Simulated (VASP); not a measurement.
These are RPA correlation on PBE orbitals, VASP's PBE PAW potentials (set 64) (plane waves; VASP) values and carry that method's errors.

Input for VASP

KPOINTS:
```
Automatic mesh
0
Gamma
4 4 4
0 0 0
```

**INCAR**
```
ISMEAR=0   # Gaussian
ENCUT=500   # plane-wave cut-off (eV)
GGA=PE
SYSTEM=BN
ENCUTGW=300
LCHARG=.FALSE.
NOMEGA=12
LWAVE=.FALSE.
SIGMA=0.01
ALGO=ACFDT
PREC=Normal
LASPH=.TRUE.   # aspherical one-centre terms
LREAL=.FALSE.
NBANDS=332
```

**POSCAR**
```
BN
1.8544690
  0.0000000000   1.0000000000   1.0000000000
  1.0000000000   0.0000000000   1.0000000000
  1.0000000000   1.0000000000   0.0000000000
B N
1 1
Cartesian
  0.0000000000   0.0000000000   0.0000000000
  0.5000000000   0.5000000000   0.5000000000
```

POTCAR, in this order: B_GW N_GW_new (PBE.64 set). Program: vasp_std. Read from the step before: WAVECAR, WAVEDER.

The resulting files:

File OSZICAR:
```
energies w=
    0.000    0.943    0.000    3.027    0.000    5.758    0.000    9.764
    0.000   16.032    0.000   26.202    0.000   43.105    0.000   71.783
    0.000  121.663    0.000  212.222    0.000  394.695    0.000  908.516
NQ=   1    0.0000    0.0000    0.0000,
 performed       1002000 updates of chi_q(r,r)
NQ=   2    0.2500    0.0000    0.0000,
 performed       2004000 updates of chi_q(r,r)
NQ=   3    0.5000    0.0000    0.0000,
 performed       3006000 updates of chi_q(r,r)
NQ=   4    0.2500    0.2500    0.0000,
 performed       4008000 updates of chi_q(r,r)
NQ=   5    0.5000    0.2500    0.0000,
 performed       5010000 updates of chi_q(r,r)
NQ=   6   -0.2500    0.2500    0.0000,
 performed       6012000 updates of chi_q(r,r)
NQ=   7    0.5000    0.5000    0.0000,
 performed       7014000 updates of chi_q(r,r)
NQ=   8   -0.2500    0.5000    0.2500,
 performed       8016000 updates of chi_q(r,r)
```

**OUTCAR**
```


      cutoff energy     smooth cutoff   RPA   correlation   Hartree contr. to MP2
---------------------------------------------------------------------------------
            300.000           240.000      -13.0659401091      -20.0183847097
            285.714           228.571      -13.0031854247      -19.9497444066
            272.109           217.687      -12.9342038982      -19.8736512367
            259.151           207.321      -12.8603991103      -19.7913694727
            246.811           197.449      -12.7819672967      -19.7029352029
            235.058           188.046      -12.6946465412      -19.6035579916
            223.865           179.092      -12.6022674277      -19.4973785065
            213.204           170.564      -12.5053491595      -19.3847762759
  linear regression
  converged value                          -13.9064195784      -20.9713952007
```
(Selected blocks of OUTCAR.)

The mesh is coarse, so the correlation energy is not converged in k-points.

The compound is BN in the zinc blende structure. This cell is one point of a volume scan, at 1.08 of the reference volume. The k-mesh is coarse (spacing up to 0.73 per Å, 2π included), so the numbers may not be converged in it.
